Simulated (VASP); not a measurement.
```yaml
crystal:
  lattice:
    - [3.01142, 0.00000, 0.00000]
    - [0.00000, 3.01774, 0.00000]
    - [0.00000, 0.00000, 3.02445]
  atoms:
    - { symbol: Ti, position: [0.00000, 0.00000, 0.00000] }
    - { symbol: Co, position: [0.53090, 0.50000, 0.50000] }
```

The base run (VASP): PBE GGA, plane waves, VASP's PBE PAW potentials (set 64). Numerical set-up: 400 eV cut-off, 11×11×11 Γ-centred mesh, first-order Methfessel-Paxton smearing of 0.10 eV, potentials Ti_sv Co.

The base run took about 70 core-seconds. Times come from single runs on busy shared machines, so they are rough: good to a factor of about 2.

Pressures at a finite cut-off hold a Pulay part. The rows that change only ENCUT show how far the pressure at 400 eV is from converged with Ti_sv and Co. The other potentials were run at 520 eV only, so their shifts in pressure can be partly Pulay stress, above all with Co_sv, whose deep semicore states need a higher cut-off.

| setting | cost over the base run | electronic steps | bands | pressure (GPa) |
|---|---|---|---|---|
| base run | reference | 16 | 14 | -7.99 |
| ENCUT = 520, POTCAR Ti Co (PBE.64 set) | within a factor of 2 | 14 | 10 | -8.34 |
| ENCUT = 520, POTCAR Ti_pv Co (PBE.64 set) | within a factor of 2 | 14 | 13 | -7.44 |
| ENCUT = 520, POTCAR Ti_sv Co_pv (PBE.64 set) | within a factor of 2 | 15 | 17 | -7.19 |
| ENCUT = 520 | within a factor of 2 | 16 | 14 | -7.34 |
| ENCUT = 520, POTCAR Ti_sv Co_sv (PBE.64 set) | within a factor of 2 | 15 | 18 | -8.65 |
| ENCUT = 800 | about 3 times | 15 | 14 | -7.40 |

Left out are runs that failed, have no time on record or changed the cell.

The compound is TiCo in the CsCl type structure. The cell was not relaxed at this level, it is distorted from the ideal structure.
